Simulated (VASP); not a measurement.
# ThGe2 (P6/mmm) in VASP: notebook

Runs on ThGe2. Level: PBE. Tasks: single point, relaxation of shape and atoms at fixed volume.

Program: VASP 6.6.1. These are calculated values, not measurements. Logs are shortened: lines on timing, memory, paths and dates and some standing lists are left out, and cuts for length are marked.

### Step 1. The crystal as given

It takes space group P6/mmm (No. 191, hexagonal). The conventional cell has a = 4.452 Å, b = 4.452 Å, c = 4.025 Å, α = 90.00°, β = 90.00°, γ = 120.00°. Th (site symmetry 6/mmm) has 12 Ge at 3.26 Å as nearest neighbours. Ge (site symmetry -6m2) has 3 Ge at 2.57 Å as nearest neighbours.

The cell comes from a database or a generator and needn't be the stable form of this composition.

### Step 2. Single point, PBE

INCAR

```
  PREC = Accurate
  ENCUT = 520
  EDIFF = 1E-7
  ISMEAR = 0
  SIGMA = 0.05
  LREAL = F
  LASPH = T
  NELM = 100
  ALGO = Normal
  ISIF = 2
  LWAVE = F
  LCHARG = T
  GGA = PE
  LELF = T
  LVHAR = T
  NBANDS = 27
```

KPOINTS

```
regular mesh
0
Gamma
  10 10 8
```

POSCAR

```
ThGe2
1.0
    4.4515028618      0.0000000000      0.0000000000
   -2.2257514309      3.8551145633      0.0000000000
    0.0000000000      0.0000000000      4.0253051548
Th Ge
1 2
Direct
    0.0000000000      0.0000000000      0.0000000000
    0.3333333333      0.6666666667      0.5000000000
    0.6666666667      0.3333333333      0.5000000000
```

Potentials or basis: VASP PAW PBE potentials, release 64 (Th, Ge_d).

On the command line:

```console
cat potpaw_PBE.64/Th/POTCAR potpaw_PBE.64/Ge_d/POTCAR > POTCAR
mpirun -np 1 vasp_std > vasp.out
```

OUTCAR:

```text
PREC = Accurate
   ENCUT = 520
   EDIFF = 1E-7
   ISMEAR = 0
   LREAL = F
   LASPH = T
   NELM = 100
   ISIF = 2
   GGA = PE

 ion  position               nearest neighbor table
   1  0.000  0.000  0.000-   2 3.26   3 3.26   2 3.26   3 3.26   2 3.26   2 3.26   3 3.26   3 3.26
                             3 3.26   3 3.26   2 3.26   2 3.26
   2  0.333  0.667  0.500-   3 2.57   3 2.57   3 2.57   1 3.26   1 3.26   1 3.26   1 3.26   1 3.26
                             1 3.26
   3  0.667  0.333  0.500-   2 2.57   2 2.57   2 2.57   1 3.26   1 3.26   1 3.26   1 3.26   1 3.26
                             1 3.26

  LATTYP: Found a hexagonal cell.
 ALAT       =     4.4515028618
 C/A-ratio  =     0.9042575687

  Lattice vectors:

 A1 = (   4.4515028618,   0.0000000000,   0.0000000000)
 A2 = (  -2.2257514309,   3.8551145633,   0.0000000000)
 A3 = (   0.0000000000,   0.0000000000,   4.0253051548)

Analysis of symmetry for initial positions (statically):
=====================================================================
 Subroutine PRICEL returns:
 Original cell was already a primitive cell.

 Routine SETGRP: Setting up the symmetry group for a
 hexagonal supercell.

 Subroutine GETGRP returns: Found 24 space group operations
 (whereof 24 operations were pure point group operations)
 out of a pool of 24 trial point group operations.

The static configuration has the point symmetry D_6h.

Analysis of symmetry for dynamics (positions and initial velocities):
=====================================================================
 Subroutine PRICEL returns:
 Original cell was already a primitive cell.

 Routine SETGRP: Setting up the symmetry group for a
 hexagonal supercell.

 Subroutine GETGRP returns: Found 24 space group operations
 (whereof 24 operations were pure point group operations)
 out of a pool of 24 trial point group operations.

The dynamic configuration has the point symmetry D_6h.

 Subroutine INISYM returns: Found 24 space group operations
 (whereof 24 operations are pure point group operations),
 and found     1 'primitive' translations

----------------------------------------------------------------------------------------

                                     Primitive cell

  volume of cell :      69.0785

  direct lattice vectors                    reciprocal lattice vectors
     4.451502862  0.000000000  0.000000000     0.224643234  0.129697832  0.000000000
    -2.225751431  3.855114563  0.000000000     0.000000000  0.259395663  0.000000000
     0.000000000  0.000000000  4.025305155     0.000000000  0.000000000  0.248428370

  length of vectors
     4.451502862  4.451502862  4.025305155     0.259395663  0.259395663  0.248428370

  position of ions in fractional coordinates (direct lattice)
     0.000000000  0.000000000  0.000000000
     0.333333333  0.666666667  0.500000000
     0.666666667  0.333333333  0.500000000

  ion indices of the primitive-cell ions
   primitive index   ion index
                 1           1
                 2           2
                 3           3

----------------------------------------------------------------------------------------

 KPOINTS: regular mesh

Automatic generation of k-mesh.
 Grid dimensions read from file:
 generate k-points for:   10   10    8

 Generating k-lattice:

  Cartesian coordinates                     Fractional coordinates (reciprocal lattice)
     0.022464323  0.012969783  0.000000000     0.100000000  0.000000000  0.000000000
     0.000000000  0.025939566  0.000000000     0.000000000  0.100000000  0.000000000
     0.000000000  0.000000000  0.031053546     0.000000000  0.000000000  0.125000000

  Length of vectors
     0.025939566  0.025939566  0.031053546

  Shift w.r.t. Gamma in fractional coordinates (k-lattice)
     0.000000000  0.000000000  0.000000000

 Subroutine IBZKPT returns following result:
 ===========================================

 Found     70 irreducible k-points:

 Following reciprocal coordinates:
            Coordinates               Weight
  0.000000  0.000000  0.000000      1.000000
  0.100000  0.000000  0.000000      6.000000
  0.200000  0.000000  0.000000      6.000000
  0.300000  0.000000  0.000000      6.000000
  0.400000  0.000000  0.000000      6.000000
  0.500000  0.000000  0.000000      3.000000
[... 16 lines left out ...]
  0.300000  0.100000  0.125000     24.000000
  0.400000  0.100000  0.125000     24.000000
 [... further k-points ...]
   k-points           NKPTS =     70   k-points in BZ     NKDIM =     70   number of bands    NBANDS=     27
   number of dos      NEDOS =    301   number of ions     NIONS =      3
   total plane-waves  NPLWV =  38880
   dimension x,y,z NGX =    36 NGY =   36 NGZ =   30
   dimension x,y,z NGXF=    72 NGYF=   72 NGZF=   60
   ions per type =               1   2
   NGX,Y,Z   is equivalent  to a cutoff of  13.44, 13.44, 12.39 a.u.
   NGXF,Y,Z  is equivalent  to a cutoff of  26.89, 26.89, 24.78 a.u.
 SYSTEM =  unknown system
   PREC   = accura    normal or accurate (medium, high low for compatibility)
   ISTART =      0    job   : 0-new  1-cont  2-samecut
   ICHARG =      2    charge: 1-file 2-atom 10-const
   ISPIN  =      1    spin polarized calculation?
   LNONCOLLINEAR =      F non collinear calculations
   LSORBIT =      F    spin-orbit coupling
   LASPH  =      T    aspherical Exc in radial PAW
   ENCUT  =  520.0 eV  38.22 Ry    6.18 a.u.   8.28  8.28  7.48*2*pi/ulx,y,z
   NELM   =    100;   NELMIN=  2; NELMDL= -5     # of ELM steps
   EDIFF  = 0.1E-06   stopping-criterion for ELM
   LREAL  =      F    real-space projection
   EDIFFG = 0.1E-05   stopping-criterion for IOM
   NSW    =      0    number of steps for IOM
   IBRION =     -1    ionic relax: 0-MD 1-quasi-New 2-CG
   NFREE  =      0    steps in history (QN), initial steepest desc. (CG)
   ISIF   =      2    stress and relaxation
   ISYM   =      2    0-nonsym 1-usesym 2-fastsym
   POTIM  = 0.5000    time-step for ionic-motion
   TEBEG  =    0.0;   TEEND  =   0.0 temperature during run
   PSTRESS=    0.0 pullay stress
   NELECT =      40.0000    total number of electrons
   NUPDOWN=      -1.0000    fix difference up-down
   EMIN   =  10.00;   EMAX   =-10.00  energy-range for DOS
   EFERMI =   0.00;   METHOD = LEGACY
   ISMEAR =     0;   SIGMA  =   0.05  broadening in eV -4-tet -1-fermi 0-gaus
   EFERMI_NEDOS =   21; number of points for ismear=-14 and -15
   IALGO  =     38    algorithm
   IMIX   =      4    mixing-type and parameters
     AMIX     =   0.40;   BMIX     =  1.00
     AMIX_MAG =   1.60;   BMIX_MAG =  1.00
  volume/ion in A,a.u.               =      23.03       155.39
  Fermi-wavevector in a.u.,A,eV,Ry     =   1.364522  2.578573 25.332967  1.861921
  Thomas-Fermi vector in A             =   2.490831
   LORBIT       =      0    0 simple, 1 ext, 2 COOP (PROOUT), +10 PAW based schemes
   GGA     = PE    functional components
   LHFCALC =     F    Hartree Fock is set to
   AEXX    =    0.0000 exact exchange contribution
   IVDW    =     0    specifies the selected vdW correction
   LEPSILON=     F    determine dielectric tensor
   LRPA    =     F    only Hartree local field effects (RPA)
 non-spin polarized calculation
 Gauss-broadening in eV      SIGMA  =   0.05
  energy-cutoff  :      520.00
  volume of cell :       69.08
 maximum number of plane-waves:      1874
 NGX is ok and might be reduce to    36
   NGX = 17   NGY = 17   NGZ = 15

 number of electron      39.9999972 magnetization

 Free energy of the ion-electron system (eV)
  ---------------------------------------------------
  ext. energy  EPLUGINS =         0.00000000
  ---------------------------------------------------
  free energy    TOTEN  =       -18.02684055 eV

  energy without entropy =      -18.02332452  energy(sigma->0) =      -18.02508253

 E-fermi :   7.4248     XC(G=0): -11.0997

 val. band max:        7.4205676868   @ k =   0.2000   0.0000   0.3750
 cond. band min:       7.4305889040   @ k =   0.2000   0.0000   0.2500
 fundamental gap:      0.0100212172
 Fermi energy:         7.4247798276

 k-point     1 :       0.0000    0.0000    0.0000
  band No.  band energies     occupation
      1     -32.5015      2.00000
      2     -17.0356      2.00000
      3     -17.0356      2.00000
      4     -16.9791      2.00000
      5     -16.9651      2.00000
      6     -16.9651      2.00000
[... 19 lines left out ...]
     26       9.7990      0.00000
     27      10.1635      0.00000

 k-point     2 :       0.1000    0.0000    0.0000
  band No.  band energies     occupation
      1     -32.5006      2.00000
      2     -17.0450      2.00000
      3     -17.0425      2.00000
      4     -16.9858      2.00000
      5     -16.9660      2.00000
      6     -16.9638      2.00000
[... 19 lines left out ...]
     26       9.8132      0.00000
     27       9.9808      0.00000

 k-point     3 :       0.2000    0.0000    0.0000
  band No.  band energies     occupation
      1     -32.4983      2.00000
      2     -17.0636      2.00000
      3     -17.0586      2.00000
      4     -16.9904      2.00000
      5     -16.9683      2.00000
      6     -16.9604      2.00000
[... 19 lines left out ...]
     26       9.8254      0.00000
     27       9.8641      0.00000

 k-point     4 :       0.3000    0.0000    0.0000
  band No.  band energies     occupation
      1     -32.4954      2.00000
      2     -17.0809      2.00000
      3     -17.0749      2.00000
      4     -16.9912      2.00000
      5     -16.9710      2.00000
      6     -16.9560      2.00000
[... 19 lines left out ...]
     26       9.7527      0.00000
     27       9.8688      0.00000
[... 516 lines left out ...]
      4     -16.9943      2.00000
      5     -16.9716      2.00000
      6     -16.9570      2.00000
[... 19 lines left out ...]
     26       9.7313      0.00000
     27       9.7809      0.00000

 k-point    23 :       0.3000    0.1000    0.1250
  band No.  band energies     occupation
      1     -32.4913      2.00000
      2     -17.0999      2.00000
      3     -17.0682      2.00000
      4     -16.9955      2.00000
      5     -16.9747      2.00000
      6     -16.9514      2.00000
[... 19 lines left out ...]
     26       9.6782      0.00000
     27       9.7620      0.00000

 k-point    24 :       0.4000    0.1000    0.1250
  band No.  band energies     occupation
      1     -32.4897      2.00000
      2     -17.1089      2.00000
      3     -17.0734      2.00000
      4     -16.9956      2.00000
      5     -16.9765      2.00000
      6     -16.9473      2.00000
[... 19 lines left out ...]
     26       9.5607      0.00000
     27       9.9225      0.00000

 [... further k-points ...]
[... 5 lines left out ...]
  --------------------------------------------------------------------------------------
  -------------------------------------------------------------------------------------
  Total        0.0525879      0.0525879      0.0600979      0.0000000      0.0000000      0.0000000
  in kB        1.2197015      1.2197015      1.3938844      0.0000000      0.0000000      0.0000000
  external PRESSURE =       1.2777625 kB  Pullay stress =       0.0000000 kB

 VOLUME and BASIS-vectors are now :
 -----------------------------------------------------------------------------
  energy-cutoff  :      520.00
  volume of cell :       69.08
      direct lattice vectors                 reciprocal lattice vectors
     4.451502862  0.000000000  0.000000000     0.224643234  0.129697832  0.000000000
    -2.225751431  3.855114563  0.000000000     0.000000000  0.259395663  0.000000000
     0.000000000  0.000000000  4.025305155     0.000000000  0.000000000  0.248428370

 POSITION                                       TOTAL-FORCE (eV/Angst)
 -----------------------------------------------------------------------------------
      0.00000      0.00000      0.00000        -0.000000      0.000000      0.000000
     -0.00000      2.57008      2.01265        -0.000000      0.000000     -0.000000
      2.22575      1.28504      2.01265         0.000000     -0.000000      0.000000
 -----------------------------------------------------------------------------------
    total drift:                                0.000000      0.000000     -0.000000

  FREE ENERGIE OF THE ION-ELECTRON SYSTEM (eV)
  ---------------------------------------------------
  free  energy   TOTEN  =       -18.0268405499 eV

  energy  without entropy=      -18.0233245187  energy(sigma->0) =      -18.02508253
```

It took 2.3 min on 1 thread of Intel Xeon Platinum 8259CL at 2.50GHz (Skylake/Cascade Lake), shared host; peak memory 0.29 GiB.

Results:

```yaml
Free_energy: -18.0268 eV
Pressure: 0.1 GPa
Band_gap_on_the_k_mesh: none (metal or under the smearing width)
```

Levels at points of the mesh, in eV from the Fermi level:
```csv
k point,band 18,band 19,band 20,band 21,band 22,band 23
"(0.00, 0.00, 0.00)",-3.35,-1.40,-1.34,0.55,0.55,1.78
"(0.50, 0.00, 0.00)",-2.85,-1.90,0.27,1.15,1.56,1.93
"(0.00, 0.00, 0.50)",-2.46,-2.46,-1.29,-1.29,0.03,0.43
"(0.50, 0.00, 0.50)",-3.29,-2.03,-0.11,1.62,1.62,1.75
```

Caveat: spin-orbit coupling is left out, which moves the levels of the heavy elements.

### Step 3. Relaxation of shape and atoms at fixed volume, PBE

INCAR

```
SYSTEM = ThGe2
PREC = Accurate
ENCUT = 600
EDIFF = 1E-7
ISMEAR = 0
SIGMA = 0.05
LREAL = .FALSE.
LASPH = .TRUE.
NELM = 100
ALGO = Normal
ISIF = 4
LWAVE = .FALSE.
LCHARG = .FALSE.
GGA = PE
IBRION = 2
NSW = 60
EDIFFG = -0.01
```

KPOINTS

```
Automatic mesh
0
G
  10 10 8
  0 0 0
```

POSCAR is that of step 2.

Potentials or basis: VASP PAW PBE potentials, release 64 (Th, Ge_d).

On the command line:

```console
cat potpaw_PBE.64/Th/POTCAR potpaw_PBE.64/Ge_d/POTCAR > POTCAR
mpirun -np 1 vasp_std > vasp.out
```

Wall time 2.2 min (1 thread of Intel Xeon Platinum 8259CL at 2.50GHz (Skylake/Cascade Lake), shared host); peak memory 0.32 GiB.

Results (log left out):

- Free energy: -18.0270 eV
- Pressure after relaxing: 0.2 GPa
- Band gap on the k mesh: none (metal or under the smearing width)

Final structure:
```cif
data_structure
_symmetry_space_group_name_H-M 'P 1'
_symmetry_Int_Tables_number 1
_cell_length_a 4.4515
_cell_length_b 4.4515
_cell_length_c 4.0253
_cell_angle_alpha 90.000
_cell_angle_beta 90.000
_cell_angle_gamma 120.000
_cell_volume 69.08
loop_
_atom_site_label
_atom_site_type_symbol
_atom_site_fract_x
_atom_site_fract_y
_atom_site_fract_z
_atom_site_occupancy
Th1 Th 0.00000 0.00000 0.00000 1
Ge1 Ge 0.33333 0.66667 0.50000 1
Ge2 Ge 0.66667 0.33333 0.50000 1
```

Levels at points of the mesh, in eV from the Fermi level:
| k point | band 16 | band 17 | band 18 | band 19 | band 20 | band 21 | band 22 | band 23 | band 24 |
| --- | --- | --- | --- | --- | --- | --- | --- | --- | --- |
| (0.00, 0.00, 0.00) | -3.94 | -3.35 | -3.35 | -1.40 | -1.34 | 0.55 | 0.55 | 1.78 | 1.78 |
| (0.50, 0.00, 0.00) | -8.79 | -3.24 | -2.85 | -1.90 | 0.27 | 1.15 | 1.56 | 1.93 | 2.01 |
| (0.00, 0.00, 0.50) | -5.39 | -3.05 | -2.46 | -2.46 | -1.29 | -1.29 | 0.03 | 0.43 | 0.43 |
| (0.50, 0.00, 0.50) | -7.63 | -4.31 | -3.29 | -2.03 | -0.11 | 1.62 | 1.62 | 1.75 | 2.15 |

Caveat: the relaxation stopped at its first step, so nothing moved; spin-orbit coupling is left out, which moves the levels of the heavy elements.
